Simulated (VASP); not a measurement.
Method: PBEsol GGA, VASP's PBE PAW potentials (set 64) (plane waves; VASP 6.6.1).

A VASP calculation is set up with these files.

### POSCAR
```
HgTe
1.0
  4.5641820431   0.0000000000   0.0000000000
  0.0000000000   4.5641820431   0.0000000000
  0.0000000000   0.0000000000   6.6043414190
Hg Te
2 2
Cart
  0.0000000000   4.5641820431   6.6043414190
  2.2820910215   2.2820910215   3.3021707095
  2.2820910215   4.5641820431   1.6510853547
  0.0000000000   2.2820910215   4.9532560642
```

### INCAR
```
SYSTEM = HgTe
PREC = Accurate; ENCUT = 500; LREAL = .FALSE.
LASPH = .TRUE.
EDIFF = 1E-6; NELM = 100; ALGO = Normal
LMAXMIX = 6
ISMEAR = 1; SIGMA = 0.1
GGA = PS
IBRION = 2; NSW = 30; ISIF = 3
EDIFFG = -0.01
LWAVE = .FALSE.; LCHARG = .FALSE.
LATTICE_CONSTRAINTS = .FALSE. .FALSE. .TRUE.
```

KPOINTS:
```
K-points
0
gamma
 7 7 5
0 0 0
```

POTCAR, in this order: Hg Te (PBE.64 set). Program: vasp_std.

The run wrote:

**OUTCAR**
```
 ion  position               nearest neighbor table
   1  0.000  0.000  0.000-   3 2.82   4 2.82   4 2.82   3 2.82
   2  0.500  0.500  0.500-   3 2.82   4 2.82   3 2.82   4 2.82
   3  0.500  0.000  0.250-   1 2.82   2 2.82   2 2.82   1 2.82
   4  0.000  0.500  0.750-   1 2.82   2 2.82   1 2.82   2 2.82
  LATTYP: Found a simple tetragonal cell.
 ALAT       =     4.5641820431
 C/A-ratio  =     1.4469934277
 Subroutine PRICEL returns following result:
  LATTYP: Found a body centered tetragonal cell.
 ALAT       =     4.5641820431
 C/A-ratio  =     1.4469934277
 Subroutine GETGRP returns: Found  8 space group operations
The static configuration has the point symmetry D_2d.
The dynamic configuration has the point symmetry D_2d.
 Subroutine INISYM returns: Found  8 space group operations
 Subroutine IBZKPT returns following result:
 Found     30 irreducible k-points:

 Following reciprocal coordinates:
            Coordinates               Weight
  0.000000  0.000000  0.000000      1.000000
  0.142857  0.000000  0.000000      4.000000
  0.285714  0.000000  0.000000      4.000000
  0.428571  0.000000  0.000000      4.000000
...
```

**OSZICAR**
```
       N       E                     dE             d eps       ncg     rms          rms(c)
DAV:   1     0.233755220845E+03    0.23376E+03   -0.15646E+04  1320   0.137E+03
DAV:   2     0.322755993604E+01   -0.23053E+03   -0.22405E+03  1482   0.312E+02
DAV:   3    -0.904172174072E+01   -0.12269E+02   -0.12215E+02  1566   0.717E+01
DAV:   4    -0.921200182937E+01   -0.17028E+00   -0.17019E+00  1674   0.778E+00
DAV:   5    -0.921353537176E+01   -0.15335E-02   -0.15335E-02  1584   0.783E-01    0.107E+01
DAV:   6    -0.876560938729E+01    0.44793E+00   -0.12467E+00  1398   0.131E+01    0.832E+00
DAV:   7    -0.875470074497E+01    0.10909E-01   -0.40450E-01  1410   0.381E+00    0.291E+00
DAV:   8    -0.874817795193E+01    0.65228E-02   -0.50701E-02  1374   0.241E+00    0.906E-01
DAV:   9    -0.874813142536E+01    0.46527E-04   -0.44583E-03  1482   0.709E-01    0.290E-01
DAV:  10    -0.874802804991E+01    0.10338E-03   -0.55104E-04  1472   0.232E-01    0.523E-02
DAV:  11    -0.874803976853E+01   -0.11719E-04   -0.23598E-04  1410   0.132E-01    0.528E-02
DAV:  12    -0.874803494870E+01    0.48198E-05   -0.20067E-05  1464   0.440E-02    0.390E-02
DAV:  13    -0.874803290921E+01    0.20395E-05   -0.16696E-05  1434   0.288E-02    0.219E-02
DAV:  14    -0.874803332557E+01   -0.41637E-06   -0.19140E-06  1108   0.942E-03
   1 F= -.87480333E+01 E0= -.87479807E+01  d E =-.874803E+01
       N       E                     dE             d eps       ncg     rms          rms(c)
DAV:   1    -0.874818146845E+01   -0.14856E-03   -0.43222E-03  1380   0.578E-01    0.853E-02
DAV:   2    -0.874806998254E+01    0.11149E-03   -0.29445E-04  1434   0.206E-01    0.292E-02
DAV:   3    -0.874805563282E+01    0.14350E-04   -0.37262E-05  1422   0.475E-02    0.275E-02
DAV:   4    -0.874805308294E+01    0.25499E-05   -0.59783E-06  1400   0.203E-02    0.442E-03
DAV:   5    -0.874805283202E+01    0.25092E-06   -0.23742E-06   942   0.164E-02
   2 F= -.87480528E+01 E0= -.87479999E+01  d E =-.195064E-04
```

### OUTCAR
```
------------------------ aborting loop because EDIFF is reached ----------------------------------------
  FORCE on cell =-STRESS in cart. coord.  units (eV):
  Direction    XX          YY          ZZ          XY          YZ          ZX
  --------------------------------------------------------------------------------------
  Total        0.3235631      0.3235631     -0.0173469      0.0000000      0.0000000      0.0000000
  in kB        3.7701994      3.7701994     -0.2021282      0.0000000      0.0000000      0.0000000
  external PRESSURE =       2.4460902 kB  Pullay stress =       0.0000000 kB
  volume of cell :      137.50
      direct lattice vectors                 reciprocal lattice vectors
     4.564182043  0.000000000  0.000000000     0.219097308  0.000000000  0.000000000
     0.000000000  4.564182043  0.000000000     0.000000000  0.219097308  0.000000000
     0.000000000  0.000000000  6.600537932     0.000000000  0.000000000  0.151502803
 POSITION                                       TOTAL-FORCE (eV/Angst)
 -----------------------------------------------------------------------------------
      4.56418      4.56418      6.60054         0.000000      0.000000     -0.000000
      2.28209      2.28209      3.30027         0.000000      0.000000     -0.000000
      2.28209      0.00000      1.65013        -0.000000     -0.000000      0.000000
      4.56418      2.28209      4.95040        -0.000000     -0.000000     -0.000000
 -----------------------------------------------------------------------------------
    total drift:                                0.000000      0.000000      0.000000
  FREE ENERGIE OF THE ION-ELECTRON SYSTEM (eV)
  ---------------------------------------------------
  free  energy   TOTEN  =        -8.7480528320 eV

  energy  without entropy=       -8.7478941022  energy(sigma->0) =       -8.74799992

 reached required accuracy - stopping structural energy minimisation
```
(Selected blocks of OUTCAR.)

CONTCAR:
```
HgTe
   1.00000000000000
     4.5641820430999998    0.0000000000000000    0.0000000000000000
     0.0000000000000000    4.5641820430999998    0.0000000000000000
     0.0000000000000000    0.0000000000000000    6.6005379316437010
  Hg              Te
     2     2
Direct
     1.0000000000000000    1.0000000000000000    1.0000000000000000
     0.5000000000000000    0.5000000000000000    0.5000000000000000
     0.5000000000000000    0.0000000000000000    0.2500000000000000
     1.0000000000000000    0.5000000000000000    0.7500000000000000
```

The compound is HgTe in the zinc blende structure. This cell is a film held at an in-plane strain of -1 % and -1 %. Symmetry was kept, so distortions that lower it aren't found.
